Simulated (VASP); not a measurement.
# TiGa2 in VASP: single point with PBEsol

Aim: the single point of TiGa2 with PBEsol.

All numbers are computed with VASP 6.6.1; they aren't measurements. Logs are shortened: lines on timing, memory, paths and dates and some standing lists are left out, and cuts for length are marked.

### 1 The cell of the first run

The typed cell holds 3 atoms: a = 3.722 Å, b = 3.722 Å, c = 3.976 Å, α = 90.00°, β = 90.00°, γ = 60.00°.

### 2 Single point, PBEsol

Contents of POSCAR:

```
TiGa2
1.0
    1.8610780000      3.2234780000      0.0000000000
   -1.8610780000      3.2234780000      0.0000000000
    0.0000000000      0.0000000000      3.9759890000
Ti Ga
1 2
Direct
    0.0000000000      0.0000000000      0.0000000000
    0.3333000000      0.3334000000      0.5000000000
    0.6666000000      0.6667000000      0.5000000000
```

Contents of INCAR.step1:

```
SYSTEM = TiGa2
ALGO = Normal
EDIFF = 1E-6
ENCUT = 520
GGA = PS
ISIF = 2
ISMEAR = 1
LASPH = .True.
LCHARG = .True.
LMAXMIX = 4
LREAL = .False.
LWAVE = .False.
NBANDS = 26
NELM = 80
PREC = Accurate
SIGMA = 0.1716
```

Contents of KPOINTS.step1:

```
k-points
0
Gamma
  10 10 9
  0 0 0
```

Contents of INCAR.step2:

```
SYSTEM = TiGa2
ALGO = Normal
EDIFF = 1E-6
ENCUT = 520
GGA = PS
ICHARG = 11
ISIF = 2
ISMEAR = -5
LASPH = .True.
LCHARG = .False.
LMAXMIX = 4
LORBIT = 11
LREAL = .False.
LWAVE = .False.
NBANDS = 26
NEDOS = 2001
NELM = 80
PREC = Accurate
SIGMA = 0.1716
```

Contents of KPOINTS.step2:

```
k-points
0
Gamma
  15 15 14
  0 0 0
```

Potentials or basis: VASP PAW PBE potentials, release 64 (Ti_sv, Ga_d).

The run is started by

```bash
$ cat potpaw_PBE.64/Ti_sv/POTCAR potpaw_PBE.64/Ga_d/POTCAR > POTCAR
$ cp INCAR.step1 INCAR
$ cp KPOINTS.step1 KPOINTS
$ mpirun -np 1 vasp_std > vasp.out
$ cp INCAR.step2 INCAR
$ cp KPOINTS.step2 KPOINTS
$ mpirun -np 1 vasp_std > vasp.out
```

OUTCAR:

```text
SYSTEM = TiGa2
   EDIFF = 1E-6
   ENCUT = 520
   GGA = PS
   ICHARG = 11
   ISIF = 2
   ISMEAR = -5
   LASPH = .True.
   LORBIT = 11
   LREAL = .False.
   NELM = 80
   PREC = Accurate

 ion  position               nearest neighbor table
   1  0.000  0.000  0.000-
   2  0.333  0.333  0.500-   3 2.15   3 2.15   3 2.15
   3  0.667  0.667  0.500-   2 2.15   2 2.15   2 2.15

  LATTYP: Found a hexagonal cell.
 ALAT       =     3.7221528365
 C/A-ratio  =     1.0681960614

  Lattice vectors:

 A1 = (   1.8610780000,  -3.2234780000,   0.0000000000)
 A2 = (   1.8610780000,   3.2234780000,   0.0000000000)
 A3 = (   0.0000000000,   0.0000000000,   3.9759890000)

Analysis of symmetry for initial positions (statically):
=====================================================================
 Subroutine PRICEL returns:
 Original cell was already a primitive cell.

 Routine SETGRP: Setting up the symmetry group for a
 hexagonal supercell.

 Subroutine GETGRP returns: Found  4 space group operations
 (whereof  4 operations were pure point group operations)
 out of a pool of 24 trial point group operations.

The static configuration has the point symmetry C_2v.

Analysis of symmetry for dynamics (positions and initial velocities):
=====================================================================
 Subroutine PRICEL returns:
 Original cell was already a primitive cell.

 Routine SETGRP: Setting up the symmetry group for a
 hexagonal supercell.

 Subroutine GETGRP returns: Found  4 space group operations
 (whereof  4 operations were pure point group operations)
 out of a pool of 24 trial point group operations.

The dynamic configuration has the point symmetry C_2v.

 Subroutine INISYM returns: Found  4 space group operations
 (whereof  4 operations are pure point group operations),
 and found     1 'primitive' translations

----------------------------------------------------------------------------------------

                                     Primitive cell

  volume of cell :      47.7051

  direct lattice vectors                    reciprocal lattice vectors
     1.861078000  3.223478000  0.000000000     0.268661496  0.155111963  0.000000000
    -1.861078000  3.223478000  0.000000000    -0.268661496  0.155111963  0.000000000
     0.000000000  0.000000000  3.975989000     0.000000000  0.000000000  0.251509750

  length of vectors
     3.722152837  3.722152837  3.975989000     0.310223662  0.310223662  0.251509750

  position of ions in fractional coordinates (direct lattice)
     0.000000000  0.000000000  0.000000000
     0.333300000  0.333400000  0.500000000
     0.666600000  0.666700000  0.500000000

  ion indices of the primitive-cell ions
   primitive index   ion index
                 1           1
                 2           2
                 3           3

----------------------------------------------------------------------------------------

 KPOINTS: k-points

Automatic generation of k-mesh.
 Grid dimensions read from file:
 generate k-points for:   15   15   14

 Generating k-lattice:

  Cartesian coordinates                     Fractional coordinates (reciprocal lattice)
     0.017910766  0.010340798  0.000000000     0.066666667  0.000000000  0.000000000
    -0.017910766  0.010340798  0.000000000     0.000000000  0.066666667  0.000000000
     0.000000000  0.000000000  0.017964982     0.000000000  0.000000000  0.071428571

  Length of vectors
     0.020681577  0.020681577  0.017964982

  Shift w.r.t. Gamma in fractional coordinates (k-lattice)
     0.000000000  0.000000000  0.000000000

 TETIRR: Found   4725 inequivalent tetrahedra from    18900

 Subroutine IBZKPT returns following result:
 ===========================================

 Found    512 irreducible k-points:

 Following reciprocal coordinates:
            Coordinates               Weight
  0.000000  0.000000  0.000000      1.000000
  0.066667  0.000000  0.000000      4.000000
  0.066667  0.066667  0.000000      2.000000
  0.133333  0.000000  0.000000      4.000000
  0.133333  0.133333  0.000000      2.000000
  0.200000  0.000000  0.000000      4.000000
[... 16 lines left out ...]
 -0.066667  0.200000  0.000000      4.000000
  0.333333  0.066667  0.000000      4.000000
 [... further k-points ...]
   k-points           NKPTS =    512   k-points in BZ     NKDIM =    512   number of bands    NBANDS=     26
   number of dos      NEDOS =   2001   number of ions     NIONS =      3
   total plane-waves  NPLWV =  23520
   dimension x,y,z NGX =    28 NGY =   28 NGZ =   30
   dimension x,y,z NGXF=    56 NGYF=   56 NGZF=   60
   ions per type =               1   2
   NGX,Y,Z   is equivalent  to a cutoff of  12.51, 12.51, 12.54 a.u.
   NGXF,Y,Z  is equivalent  to a cutoff of  25.01, 25.01, 25.09 a.u.
 SYSTEM =  TiGa2
   PREC   = accura    normal or accurate (medium, high low for compatibility)
   ISTART =      0    job   : 0-new  1-cont  2-samecut
   ICHARG =     11    charge: 1-file 2-atom 10-const
   ISPIN  =      1    spin polarized calculation?
   LNONCOLLINEAR =      F non collinear calculations
   LSORBIT =      F    spin-orbit coupling
   LASPH  =      T    aspherical Exc in radial PAW
   ENCUT  =  520.0 eV  38.22 Ry    6.18 a.u.   6.92  6.92  7.39*2*pi/ulx,y,z
   NELM   =     80;   NELMIN=  2; NELMDL=  0     # of ELM steps
   EDIFF  = 0.1E-05   stopping-criterion for ELM
   LREAL  =      F    real-space projection
   EDIFFG = 0.1E-04   stopping-criterion for IOM
   NSW    =      0    number of steps for IOM
   IBRION =     -1    ionic relax: 0-MD 1-quasi-New 2-CG
   NFREE  =      0    steps in history (QN), initial steepest desc. (CG)
   ISIF   =      2    stress and relaxation
   ISYM   =      2    0-nonsym 1-usesym 2-fastsym
   POTIM  = 0.5000    time-step for ionic-motion
   TEBEG  =    0.0;   TEEND  =   0.0 temperature during run
   PSTRESS=    0.0 pullay stress
   NELECT =      38.0000    total number of electrons
   NUPDOWN=      -1.0000    fix difference up-down
   EMIN   =  10.00;   EMAX   =-10.00  energy-range for DOS
   EFERMI =   0.00;   METHOD = LEGACY
   ISMEAR =    -5;   SIGMA  =   0.17  broadening in eV -4-tet -1-fermi 0-gaus
   EFERMI_NEDOS =   21; number of points for ismear=-14 and -15
   IALGO  =     38    algorithm
   IMIX   =      4    mixing-type and parameters
     AMIX     =   0.40;   BMIX     =  1.00
     AMIX_MAG =   1.60;   BMIX_MAG =  1.00
  volume/ion in A,a.u.               =      15.90       107.31
  Fermi-wavevector in a.u.,A,eV,Ry     =   1.517567  2.867786 31.334348  2.303010
  Thomas-Fermi vector in A             =   2.626805
   LORBIT       =     11    0 simple, 1 ext, 2 COOP (PROOUT), +10 PAW based schemes
   GGA     = PS    functional components
   LHFCALC =     F    Hartree Fock is set to
   AEXX    =    0.0000 exact exchange contribution
   IVDW    =     0    specifies the selected vdW correction
   LEPSILON=     F    determine dielectric tensor
   LRPA    =     F    only Hartree local field effects (RPA)
 non-spin polarized calculation
 Fermi weights with tetrahedron method with Bloechl corrections
  energy-cutoff  :      520.00
  volume of cell :       47.71
 maximum number of plane-waves:      1302

 number of electron      38.0000004 magnetization

 Free energy of the ion-electron system (eV)
  ---------------------------------------------------
  ext. energy  EPLUGINS =         0.00000000
  ---------------------------------------------------
  free energy    TOTEN  =       -14.75442174 eV

  energy without entropy =      -14.75442174  energy(sigma->0) =      -14.75442174

 E-fermi :   7.9191     XC(G=0): -11.9416

 val. band max:        7.9815712641   @ k =   0.0000   0.0000   0.2857
 cond. band min:       7.8428634421   @ k =  -0.1333   0.1333   0.2143
 fundamental gap:     -0.1387078220
 Fermi energy:         7.9190807908

 k-point     1 :       0.0000    0.0000    0.0000
  band No.  band energies     occupation
      1     -49.4442      2.00000
      2     -25.8759      2.00000
      3     -25.7387      2.00000
      4     -25.7386      2.00000
      5      -7.9867      2.00000
      6      -7.7847      2.00000
[... 18 lines left out ...]
     25      11.9015      0.00000
     26      12.4222      0.00000

 k-point     2 :       0.0667    0.0000    0.0000
  band No.  band energies     occupation
      1     -49.4441      2.00000
      2     -25.8756      2.00000
      3     -25.7405      2.00000
      4     -25.7391      2.00000
      5      -7.9847      2.00000
      6      -7.8204      2.00000
[... 18 lines left out ...]
     25      12.2757      0.00000
     26      13.0171      0.00000

 k-point     3 :       0.0667    0.0667    0.0000
  band No.  band energies     occupation
      1     -49.4441      2.00000
      2     -25.8756      2.00000
      3     -25.7405      2.00000
      4     -25.7391      2.00000
      5      -7.9848      2.00000
      6      -7.8203      2.00000
[... 18 lines left out ...]
     25      12.2873      0.00000
     26      13.0212      0.00000

 k-point     4 :       0.1333    0.0000    0.0000
  band No.  band energies     occupation
      1     -49.4437      2.00000
      2     -25.8749      2.00000
      3     -25.7459      2.00000
      4     -25.7404      2.00000
      5      -7.9900      2.00000
      6      -7.8948      2.00000
[... 18 lines left out ...]
     25      12.6880      0.00000
     26      14.0817      0.00000
[... 496 lines left out ...]
      1     -49.4427      2.00000
      2     -25.8733      2.00000
      3     -25.7587      2.00000
      4     -25.7441      2.00000
      5      -8.0945      2.00000
      6      -7.9876      2.00000
[... 18 lines left out ...]
     25      13.1494      0.00000
     26      15.2049      0.00000

 k-point    23 :      -0.0667    0.2000    0.0000
  band No.  band energies     occupation
      1     -49.4427      2.00000
      2     -25.8733      2.00000
      3     -25.7588      2.00000
      4     -25.7441      2.00000
      5      -8.0941      2.00000
      6      -7.9873      2.00000
[... 18 lines left out ...]
     25      13.1495      0.00000
     26      15.1623      0.00000

 k-point    24 :       0.3333    0.0667    0.0000
  band No.  band energies     occupation
      1     -49.4420      2.00000
      2     -25.8721      2.00000
      3     -25.7673      2.00000
      4     -25.7464      2.00000
      5      -8.1658      2.00000
      6      -8.0417      2.00000
[... 18 lines left out ...]
     25      13.1899      0.00000
     26      14.4091      0.00000

 [... further k-points ...]

------------------------ aborting loop because EDIFF is reached ----------------------------------------

  FORCE on cell =-STRESS in cart. coord.  units (eV):
  Direction    XX          YY          ZZ          XY          YZ          ZX
  --------------------------------------------------------------------------------------
  -------------------------------------------------------------------------------------
  Total        7.9644496      7.9851703     -5.6108281      0.0000000      0.0000000      0.0000000
  in kB      267.4865149    268.1824209   -188.4399989      0.0000000      0.0000000      0.0000000
  external PRESSURE =     115.7429790 kB  Pullay stress =       0.0000000 kB

 VOLUME and BASIS-vectors are now :
 -----------------------------------------------------------------------------
  energy-cutoff  :      520.00
  volume of cell :       47.71
      direct lattice vectors                 reciprocal lattice vectors
     1.861078000  3.223478000  0.000000000     0.268661496  0.155111963  0.000000000
    -1.861078000  3.223478000  0.000000000    -0.268661496  0.155111963  0.000000000
     0.000000000  0.000000000  3.975989000     0.000000000  0.000000000  0.251509750

 POSITION                                       TOTAL-FORCE (eV/Angst)
 -----------------------------------------------------------------------------------
      0.00000      0.00000      0.00000        -0.000905     -0.000000      0.000000
     -0.00019      2.14909      1.98799         0.000453     -0.003634      0.000000
     -0.00019      4.29786      1.98799         0.000453      0.003634      0.000000
 -----------------------------------------------------------------------------------
    total drift:                                0.000033      0.000000      0.000000

  FREE ENERGIE OF THE ION-ELECTRON SYSTEM (eV)
  ---------------------------------------------------
  free  energy   TOTEN  =       -14.7544217410 eV

  energy  without entropy=      -14.7544217410  energy(sigma->0) =      -14.75442174

 total charge

# of ion       s       p       d       tot
------------------------------------------
    1        2.123   6.063   1.903  10.088
    2        0.941   1.174  10.014  12.129
    3        0.941   1.174  10.014  12.129
--------------------------------------------------
tot          4.005   8.411  21.930  34.346
```

It took 7.8 min on 1 thread of Intel Xeon Platinum 8259CL at 2.50GHz (Skylake/Cascade Lake), shared host; peak memory 0.62 GiB.

What came out:

```yaml
Valence_electrons_inside_the_program's_atomic_spheres: Ti 10.09; Ga 12.13
```

Levels at points of the mesh, in eV from the Fermi level:
| k point | band 16 | band 17 | band 18 | band 19 | band 20 | band 21 | band 22 | band 23 |
| --- | --- | --- | --- | --- | --- | --- | --- | --- |
| (0.00, 0.00, 0.00) | -1.79 | -1.38 | -1.10 | -1.10 | 0.60 | 0.60 | 3.21 | 3.21 |
| (0.00, 0.00, 0.50) | -6.06 | -0.20 | -0.20 | 0.12 | 0.12 | 0.54 | 1.43 | 1.43 |

Caveat: the PAW data sets were made with another functional, which shifts forces and pressure a little; tetrahedron occupations give inexact forces and stress in metals.
